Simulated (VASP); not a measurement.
```
CELL_PARAMETERS angstrom
      4.51286     0.00000     0.00000
     -2.25643     3.90825     0.00000
      0.00000     0.00000     7.73990
ATOMIC_POSITIONS crystal
  Sr 0.00000 0.00000 0.00000
  Zn 0.66667 0.33333 0.36615
  Zn 0.33333 0.66667 0.63385
  Sb 0.33333 0.66667 0.27203
  Sb 0.66667 0.33333 0.72797
```

The base run (VASP): PBE GGA, plane waves, VASP's PBE PAW potentials (set 64). Settings: 400 eV cut-off, 7×7×4 Γ-centred mesh, first-order Methfessel-Paxton smearing of 0.10 eV, potentials Sr_sv Zn Sb.

The base run took about 90 core-seconds. Costs are core time on shared hosts, one run each; read them as rough ratios.

Pressures at a finite cut-off, here 400 eV, hold a Pulay part, which wasn't tested here.

```csv
setting,cost over the base run,electronic steps,pressure (GPa)
IVDW = 11,within a factor of 2,14,-0.28
GGA = 91,within a factor of 2,14,1.06
GGA = RE,within a factor of 2,15,2.35
GGA = PS,within a factor of 2,14,-1.43
GGA = RP,within a factor of 2,15,2.81
base run,reference,14,1.09
"GGA removed, LMIXTAU = .TRUE., METAGGA = R2SCAN",…,…,…
```

Problem. Fill in the missing entries.

Solution. 
- GGA removed, LMIXTAU = .TRUE., METAGGA = R2SCAN, cost over the base run: about 5 times
- GGA removed, LMIXTAU = .TRUE., METAGGA = R2SCAN, electronic steps: 22
- GGA removed, LMIXTAU = .TRUE., METAGGA = R2SCAN, pressure (GPa): -0.16

Left out are runs that failed, have no time on record or changed the cell.

The structure comes from a computed database's SrZn2Sb2 entry (P-3m1); how it stands against other phases isn't given here. The cell was not relaxed at this level.
